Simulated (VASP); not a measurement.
Method: PBE GGA with D3 dispersion (Becke-Johnson damping), VASP's PBE PAW potentials (set 64) (plane waves; VASP).

Input for VASP

POSCAR:
```
BN, 2 layers
1.0
  2.5040000000   0.0000000000   0.0000000000
 -1.2520000000   2.1685280000   0.0000000000
  0.0000000000   0.0000000000  19.3300000000
B N
2 2
direct
  0.6666670000   0.3333330000   0.4138640000
  0.3333330000   0.6666670000   0.5861360000
  0.3333330000   0.6666670000   0.4138640000
  0.6666670000   0.3333330000   0.5861360000
```

**KPOINTS**
```
K-points
0
gamma
 12 12 1
0 0 0
```

**INCAR**
```
IVDW=12   ! D3, Becke-Johnson
GGA=PE   ! PBE
NSW=60
LASPH=T
IBRION=2   ! conjugate gradients
EDIFFG=-0.03   ! ionic stop
SYSTEM=BN, 2 layers
NELM=100   ! most electronic steps
EDIFF=1E-5   ! SCF stop (eV)
PREC=Normal
ALGO=Normal
ENCUT=500   ! plane-wave cut-off (eV)
LWAVE=T
LCHARG=F
NELMIN=4
ISIF=4   ! ions and shape, fixed volume
SYMPREC=1E-4
ISMEAR=0   ! Gaussian
LREAL=F   ! projection in real space or not
SIGMA=0.05   ! width (eV)
```

POTCAR, in this order: B N (PBE.64 set). Program: vasp_std.

What VASP printed:

File OSZICAR:
```
       N       E                     dE             d eps       ncg     rms          rms(c)
DAV:   1     0.126912534847E+03    0.12691E+03   -0.65151E+03   456   0.102E+03
DAV:   2    -0.251267159148E+02   -0.15204E+03   -0.13800E+03   780   0.235E+02
DAV:   3    -0.385985978248E+02   -0.13472E+02   -0.13355E+02   576   0.881E+01
DAV:   4    -0.388941942663E+02   -0.29560E+00   -0.29522E+00   580   0.155E+01
DAV:   5    -0.389006997432E+02   -0.65055E-02   -0.65046E-02   596   0.204E+00    0.113E+01
DAV:   6    -0.356368001725E+02    0.32639E+01   -0.81897E+00   556   0.231E+01    0.510E+00
DAV:   7    -0.353223159131E+02    0.31448E+00   -0.64541E-01   584   0.630E+00    0.317E+00
DAV:   8    -0.351889839079E+02    0.13333E+00   -0.38472E-01   564   0.461E+00    0.553E-01
DAV:   9    -0.351821402304E+02    0.68437E-02   -0.23495E-02   556   0.128E+00    0.201E-01
DAV:  10    -0.351776139162E+02    0.45263E-02   -0.33570E-03   584   0.442E-01    0.806E-02
DAV:  11    -0.351756752611E+02    0.19387E-02   -0.23394E-03   572   0.369E-01    0.824E-02
DAV:  12    -0.351760543282E+02   -0.37907E-03   -0.95008E-04   524   0.208E-01    0.216E-02
DAV:  13    -0.351764692677E+02   -0.41494E-03   -0.16923E-04   512   0.945E-02    0.215E-02
DAV:  14    -0.351766884167E+02   -0.21915E-03   -0.38955E-05   528   0.471E-02    0.566E-03
DAV:  15    -0.351768861547E+02   -0.19774E-03   -0.17035E-05   492   0.237E-02    0.350E-03
DAV:  16    -0.351770212161E+02   -0.13506E-03   -0.15826E-05   460   0.199E-02    0.404E-03
DAV:  17    -0.351770882190E+02   -0.67003E-04   -0.32933E-06   380   0.113E-02    0.128E-03
DAV:  18    -0.351771117625E+02   -0.23544E-04   -0.10324E-06   380   0.671E-03    0.840E-04
DAV:  19    -0.351771167539E+02   -0.49914E-05   -0.17983E-07   380   0.320E-03
   1 F= -.35602387E+02 E0= -.35602387E+02  d E =-.356024E+02
       N       E                     dE             d eps       ncg     rms          rms(c)
DAV:   1    -0.351805783701E+02   -0.34666E-02   -0.11790E-01   508   0.308E+00    0.203E-01
DAV:   2    -0.351790648627E+02    0.15135E-02   -0.16251E-03   508   0.356E-01    0.114E-01
DAV:   3    -0.351782657310E+02    0.79913E-03   -0.13945E-03   572   0.278E-01    0.299E-02
DAV:   4    -0.351782713326E+02   -0.56016E-05   -0.89376E-05   520   0.822E-02
   2 F= -.35603079E+02 E0= -.35603079E+02  d E =-.692309E-03
```

File OUTCAR:
```
------------------------ aborting loop because EDIFF is reached ----------------------------------------
 Edisp (eV)   -0.42481
  FORCE on cell =-STRESS in cart. coord.  units (eV):
  Direction    XX          YY          ZZ          XY          YZ          ZX
  --------------------------------------------------------------------------------------
  Total      -0.03016    -0.03016    -0.10283     0.00000     0.00000     0.00000
  in kB      -0.46039    -0.46039    -1.56962     0.00000     0.00000     0.00000
  external pressure =       -0.83 kB  Pullay stress =        0.00 kB
  volume of cell :      104.96
      direct lattice vectors                 reciprocal lattice vectors
     2.508350675  0.000000000  0.000000000     0.398668340  0.230171232  0.000000000
    -1.254175337  2.172295799 -0.000000000    -0.000000000  0.460342464  0.000000000
     0.000000000 -0.000000000 19.263003266    -0.000000000  0.000000000  0.051912985
  FREE ENERGIE OF THE ION-ELECTRON SYSTEM (eV)
  ---------------------------------------------------
  free  energy   TOTEN  =       -35.6030788270 eV

  energy  without entropy=      -35.6030788270  energy(sigma->0) =      -35.60307883

 reached required accuracy - stopping structural energy minimisation
```
(Selected blocks of OUTCAR.)

**CONTCAR**
```
BN, 2 layers
   1.00000000000000
     2.5083506747503446    0.0000000000000000    0.0000000000000000
    -1.2541753373751723    2.1722957992744396   -0.0000000000000000
     0.0000000000000000   -0.0000000000000000   19.2630032663178135
  B               N
     2     2
Direct
     0.6666669999999968    0.3333330000000032    0.4139107458095212
     0.3333330000000032    0.6666669999999968    0.5860892541904787
     0.3333330000000032    0.6666669999999968    0.4137982148063034
     0.6666669999999968    0.3333330000000032    0.5862017851936967
```

The cell is a sheet with vacuum, built from BN (hex).
